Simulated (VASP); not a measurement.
# B2Ru (I4/mmm) in VASP: further runs, part 2 of 2

VASP 6.6.1. Earlier steps stand in the parts before.

### 3 Single point, PBEsol (8.76 Å³/atom)

This run uses another cell than the first one, of 8.76 Å³/atom.

The input, INCAR:

```
PREC = Accurate ; ENCUT = 520
EDIFF = 1E-6 ; ISMEAR = 0
SIGMA = 0.05 ; LREAL = F
LASPH = T ; NELM = 80
ALGO = Normal ; ISIF = 2
LWAVE = F ; LCHARG = F
GGA = PS ; NBANDS = 17
```

The input, KPOINTS:

```
regular mesh
0
Gamma
  16 16 16
```

The input, POSCAR:

```
B2Ru
1.0
   -1.3818841210      1.3818841210      3.4415576917
    1.3818841210     -1.3818841210      3.4415576917
    1.3818841210      1.3818841210     -3.4415576917
Ru B
1 2
Direct
    0.0000000000      0.0000000000      0.0000000000
    0.3242274794      0.3242274794      0.0000000000
    0.6757725206      0.6757725206      0.0000000000
```

Potentials or basis: VASP PAW PBE potentials, release 64 (Ru_pv, B).

Started as:

```console
$ cat potpaw_PBE.64/Ru_pv/POTCAR potpaw_PBE.64/B/POTCAR > POTCAR
$ mpirun -np 1 vasp_std > vasp.out
```

Wall time 2.2 min (1 thread of Intel Xeon Platinum 8488C (Sapphire Rapids), shared host); peak memory 0.29 GiB.

Results (log left out):

```yaml
Free_energy: -24.1191 eV
Pressure: -12.4 GPa
Largest_force: 0.007 eV/Å
Band_gap_on_the_k_mesh: zero (bands 10 and 11 overlap by 1.27 eV)
```

Forces on the atoms (eV/Å):
```
Ru   0.000  0.000  0.000
B    0.000  0.000  0.007
B    0.000  0.000 -0.007
```

Stress tensor (GPa, compression positive):
```
-12.44   0.00   0.00
  0.00 -12.44   0.00
  0.00   0.00 -12.28
```

Levels at points of the mesh, in eV from the Fermi level:
```tsv
k point	band 7	band 8	band 9	band 10	band 11	band 12	band 13	band 14
(0.00, 0.00, 0.00)	-3.36	-3.36	-1.75	-0.26	5.03	5.56	5.56	6.14
(0.50, 0.00, 0.00)	-3.89	-3.68	-3.22	-1.09	1.71	4.46	5.77	6.82
(0.50, 0.50, 0.00)	-4.50	-4.04	-2.68	1.10	1.36	3.54	3.79	4.14
(0.50, 0.50, 0.50)	-2.86	-1.45	-1.45	-0.20	0.47	0.47	4.88	8.57
```

Caveat: the PAW data sets were made with another functional, which shifts forces and pressure a little.

### 4 Single point, PBEsol

This run uses another cell than the first one, of 8.43 Å³/atom.

The input, INCAR:

```
  PREC = Accurate
  ENCUT = 520
  EDIFF = 1E-7
  ISMEAR = 0
  SIGMA = 0.05
  LREAL = F
  LASPH = T
  NELM = 100
  ALGO = Normal
  ISIF = 2
  LWAVE = F
  LCHARG = F
  GGA = PS
  NBANDS = 17
```

KPOINTS is that of step 3.

The input, POSCAR:

```
B2Ru
1.0
   -1.3621455181      1.3621455181      3.4057907074
    1.3621455181     -1.3621455181      3.4057907074
    1.3621455181      1.3621455181     -3.4057907074
Ru B
1 2
Direct
    0.0000000000      0.0000000000      0.0000000000
    0.3236448641      0.3236448641      0.0000000000
    0.6763551359      0.6763551359      0.0000000000
```

Potentials or basis: VASP PAW PBE potentials, release 64 (Ru_pv, B).

Started as:

```console
$ cat potpaw_PBE.64/Ru_pv/POTCAR potpaw_PBE.64/B/POTCAR > POTCAR
$ mpirun -np 1 vasp_std > vasp.out
```

OUTCAR:

```text
PREC = Accurate
   ENCUT = 520
   EDIFF = 1E-7
   ISMEAR = 0
   LREAL = F
   LASPH = T
   NELM = 100
   ISIF = 2
   GGA = PS

 ion  position               nearest neighbor table
   1  0.000  0.000  0.000-   2 2.20   3 2.20   3 2.27   2 2.27   3 2.27   3 2.27   3 2.27   2 2.27
                             2 2.27   2 2.27
   2  0.324  0.324  0.000-   3 2.17   3 2.17   3 2.17   3 2.17   1 2.20   1 2.27   1 2.27   1 2.27
                             1 2.27
   3  0.676  0.676  0.000-   2 2.17   2 2.17   2 2.17   2 2.17   1 2.20   1 2.27   1 2.27   1 2.27
                             1 2.27
[... 672 lines left out ...]
     16      18.8852      0.00000
     17      21.2777      0.00000

 [... further k-points ...]
[... 5 lines left out ...]
  --------------------------------------------------------------------------------------
  -------------------------------------------------------------------------------------
  Total        0.0240705      0.0240705      0.0311933      0.0000000     -0.0000000      0.0000000
  in kB        1.5257072      1.5257072      1.9771814      0.0000000     -0.0000000      0.0000000
  external PRESSURE =       1.6761986 kB  Pullay stress =       0.0000000 kB

 VOLUME and BASIS-vectors are now :
 -----------------------------------------------------------------------------
  energy-cutoff  :      520.00
  volume of cell :       25.28
      direct lattice vectors                 reciprocal lattice vectors
    -1.362145518  1.362145518  3.405790707     0.000000000  0.367067977  0.146808786
     1.362145518 -1.362145518  3.405790707     0.367067977  0.000000000  0.146808786
     1.362145518  1.362145518 -3.405790707     0.367067977  0.367067977  0.000000000

 POSITION                                       TOTAL-FORCE (eV/Angst)
 -----------------------------------------------------------------------------------
      0.00000      0.00000      0.00000        -0.000000     -0.000000     -0.000000
      0.00000      0.00000      2.20453        -0.000000     -0.000000     -0.002196
      0.00000      0.00000      4.60705         0.000000      0.000000      0.002196
 -----------------------------------------------------------------------------------
    total drift:                               -0.000000     -0.000000      0.000000

  FREE ENERGIE OF THE ION-ELECTRON SYSTEM (eV)
  ---------------------------------------------------
  free  energy   TOTEN  =       -24.1583801915 eV

  energy  without entropy=      -24.1580057863  energy(sigma->0) =      -24.15819299
```

OSZICAR:

```text
N       E                     dE             d eps       ncg     rms          rms(c)
DAV:   1     0.134865100752E+03    0.13487E+03   -0.11251E+04 11874   0.119E+03
DAV:   2    -0.233836128791E+02   -0.15825E+03   -0.15424E+03 14163   0.332E+02
DAV:   3    -0.263947757642E+02   -0.30112E+01   -0.29913E+01 13873   0.463E+01
DAV:   4    -0.264125808651E+02   -0.17805E-01   -0.17793E-01 14167   0.356E+00
DAV:   5    -0.264128186190E+02   -0.23775E-03   -0.23771E-03 13831   0.354E-01    0.269E+01
DAV:   6    -0.248844605063E+02    0.15284E+01   -0.19348E+01 12720   0.371E+01    0.550E+00
DAV:   7    -0.241887640544E+02    0.69570E+00   -0.31682E+00 13429   0.173E+01    0.477E+00
DAV:   8    -0.241610736253E+02    0.27690E-01   -0.77453E-02 13523   0.206E+00    0.131E+00
DAV:   9    -0.241583853063E+02    0.26883E-02   -0.74141E-03 15009   0.708E-01    0.109E-01
DAV:  10    -0.241583830135E+02    0.22928E-05   -0.42301E-04 13405   0.213E-01    0.304E-02
DAV:  11    -0.241583808917E+02    0.21218E-05   -0.14947E-05 14179   0.363E-02    0.572E-03
DAV:  12    -0.241583802382E+02    0.65346E-06   -0.96078E-07 14278   0.830E-03    0.178E-03
DAV:  13    -0.241583801915E+02    0.46673E-07   -0.21316E-08  7880   0.123E-03
   1 F= -.24158380E+02 E0= -.24158193E+02  d E =-.374405E-03
```

Wall time 2.3 min (1 thread of Intel Xeon Platinum 8488C (Sapphire Rapids), shared host); peak memory 0.28 GiB.

Results:

```yaml
Free_energy: -24.1584 eV
Pressure: 0.2 GPa
Band_gap_on_the_k_mesh: zero (bands 10 and 11 overlap by 1.42 eV)
```

Forces in eV/Å, atoms in the order of the input:
```
Ru   0.000  0.000  0.000
B    0.000  0.000 -0.002
B    0.000  0.000  0.002
```

Caveat: the PAW data sets were made with another functional, which shifts forces and pressure a little.

### 5 Single point, PBEsol

This run uses another cell than the first one, of 8.43 Å³/atom.

The input, INCAR:

```
SYSTEM = B2Ru
PREC = Accurate ; ENCUT = 520
EDIFF = 1E-7 ; ISMEAR = 0
SIGMA = 0.025 ; LREAL = .False.
LASPH = .True. ; NELM = 100
ALGO = Normal ; ISIF = 2
LWAVE = .False. ; LCHARG = .False.
GGA = PS ; NBANDS = 17
```

The input, KPOINTS:

```
Automatic mesh
0
Gamma
  16 16 16
  0 0 0
```

POSCAR is that of step 4.

Started as:

```console
$ cat potpaw_PBE.64/Ru_pv/POTCAR potpaw_PBE.64/B/POTCAR > POTCAR
$ mpirun -np 1 vasp_std > vasp.out
```

Run time: 2.6 min. Hardware: 1 thread of Intel Xeon Platinum 8488C (Sapphire Rapids), shared host; peak memory 0.28 GiB.

The run converged. Its results:

* Free energy: -24.1582 eV
* Pressure: 0.2 GPa
* Band gap on the k mesh: zero (bands 10 and 11 overlap by 1.42 eV)

Levels at points of the mesh, in eV from the Fermi level:
```csv
k point,band 8,band 9,band 10,band 11,band 12,band 13
"(0.00, 0.00, 0.00)",-3.48,-1.77,-0.17,5.27,5.79,5.79
"(0.50, 0.00, 0.00)",-3.77,-3.31,-1.09,1.89,4.57,6.18
"(0.50, 0.50, 0.00)",-4.23,-2.60,1.22,1.55,3.83,3.94
"(0.50, 0.50, 0.50)",-1.47,-1.47,-0.12,0.48,0.48,4.92
```

Caveat: the PAW data sets were made with another functional, which shifts forces and pressure a little.

### 6 Overview

| cell | smearing | gap on the mesh (eV) | pressure (GPa) | largest force (eV/Å) |
| --- | --- | --- | --- | --- |
| a = 3.935 Å, angles 139.2, 139.2, 59.1°, 3 atoms | gaussian 0.05 eV | none | -6.4 | 0.01 |
| a = 3.958 Å, angles 139.1, 139.1, 59.2°, 3 atoms | gaussian 0.05 eV | none | -12.4 | 0.01 |
| a = 3.913 Å, angles 139.3, 139.3, 59.0°, 3 atoms | gaussian 0.05 eV | none | 0.2 | - |
| a = 3.913 Å, angles 139.3, 139.3, 59.0°, 3 atoms | gaussian 0.025 eV | none | 0.2 | - |

Alike in all rows: task single point; level PBEsol; potentials or basis VASP PAW PBE potentials, release 64 (Ru_pv, B); no spin polarisation; k mesh 16 × 16 × 16; cutoff (eV) 520.

Caveats: the PAW data sets were made with another functional, which shifts forces and pressure a little.

Absolute energies hang on the potentials; compare differences alone.
